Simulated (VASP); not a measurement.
An input for the unnamed code (written as the equivalent of a VASP run, and not itself run):

Unnamed-code input:
```yaml
crystal:
  lattice:
    - [1.4942342, -2.5880891, 0.0000000]
    - [1.4942342, 2.5880891, 0.0000000]
    - [0.0000000, 0.0000000, 3.2706444]
  atoms:
    - { symbol: Al, position: [0.0096596, -0.0096596, 1.0000000] }
    - { symbol: B, position: [0.3333330, 0.6666670, 0.5000000] }
    - { symbol: B, position: [0.6666670, 0.3333330, 0.5000000] }
kpoints:
  mp_grid: { grid: [12, 12, 10] }
hamiltonian:
  xc: r2scan
  pseudopotentials: { kind: paw }
scf:
  occupations: { method: methfessel_paxton, width: 0.1 }
  max_iter: 100
output: { forces: true, stress: true, eigenvalues: true }
```

**Question.** Translate this input to VASP (INCAR, KPOINTS, POSCAR, choice of POTCAR).

**Answer.** Several could match; the one computed here: 
File KPOINTS:
```
Automatic mesh
0
Gamma
12 12 10
0 0 0
```

POSCAR:
```
AlB2
1
    1.4942341747    -2.5880890536     0.0000000000
    1.4942341747     2.5880890536    -0.0000000000
   -0.0000000000    -0.0000000000     3.2706443878
Al B
1 2
Direct
  0.0096596367  -0.0096596367   1.0000000000
  0.3333330000   0.6666670000   0.5000000000
  0.6666670000   0.3333330000   0.5000000000
```

INCAR:
```
ALGO = Normal
SIGMA = 0.1
LCHARG = .FALSE.
SYSTEM = AlB2
ISIF = 2   ! forces and stress, cell fixed
NELM = 100
LWAVE = .FALSE.
LREAL = .FALSE.   ! projection in real space or not
ISMEAR = 1   ! Methfessel-Paxton
EDIFF = 1E-7   ! SCF stop (eV)
ENCUT = 600   ! plane-wave cut-off (eV)
METAGGA = R2SCAN
LASPH = .TRUE.   ! aspherical one-centre terms
PREC = Accurate
LMIXTAU = .TRUE.
```

POTCAR, in this order: Al B (PBE.64 set). Program: vasp_std.

The two are equivalent in intent, not identical: each code has its own PAW files, so the cut-off isn't converted (ENCUT is set for VASP's; basis.ecutwfc is left out, and the unnamed code then takes the one that its files recommend); the unnamed code stops its SCF on the density residual and VASP on the energy change (EDIFF).

The compound is AlB2 in the AlB2 type structure. This cell was strained or had an atom moved on purpose.
